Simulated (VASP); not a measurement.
OSZICAR of a VASP run on CsI (CsCl type):

### OSZICAR
```
       N       E                     dE             d eps       ncg     rms          rms(c)
DAV:   1     0.992360782969E+02    0.99236E+02   -0.62775E+03   480   0.110E+03
DAV:   2     0.652976290495E+01   -0.92706E+02   -0.87446E+02   700   0.166E+02
DAV:   3    -0.960950276270E+00   -0.74907E+01   -0.74749E+01   608   0.551E+01
DAV:   4    -0.106592180342E+01   -0.10497E+00   -0.10494E+00   592   0.800E+00
DAV:   5    -0.106714083404E+01   -0.12190E-02   -0.12189E-02   608   0.887E-01    0.138E+00
DAV:   6    -0.927075964904E+00    0.14006E+00   -0.19524E-01   536   0.199E+00    0.965E-01
DAV:   7    -0.896716312254E+00    0.30360E-01   -0.14082E-01   564   0.177E+00    0.518E-01
DAV:   8    -0.898683770183E+00   -0.19675E-02   -0.99117E-03   528   0.689E-01    0.700E-02
DAV:   9    -0.898939599489E+00   -0.25583E-03   -0.10705E-03   572   0.209E-01    0.694E-02
DAV:  10    -0.899006307719E+00   -0.66708E-04   -0.91559E-05   548   0.794E-02    0.118E-02
DAV:  11    -0.899006127623E+00    0.18010E-06   -0.23009E-05   560   0.279E-02    0.380E-03
DAV:  12    -0.899006807925E+00   -0.68030E-06   -0.27468E-06   568   0.128E-02    0.177E-03
DAV:  13    -0.899006839708E+00   -0.31783E-07   -0.55100E-08   412   0.189E-03
   1 F= -.89900684E+00 E0= -.89900684E+00  d E =-.333876E-15
```

**Question.** Which electronic solver shows in the log?

**Answer.** It is blocked Davidson (ALGO = Normal, or the opening steps of other solvers). The INCAR had ALGO = Normal.

**Question.** Can the final energy be trusted as converged?

**Answer.** Self-consistency was reached. It stopped with EDIFF = 1E-7, NELM = 100 (optB88-vdW, plane waves, VASP's PBE PAW potentials (set 64)).

The compound is CsI in the CsCl type structure. This cell is one point of a volume scan, at 1.03 of the reference volume.
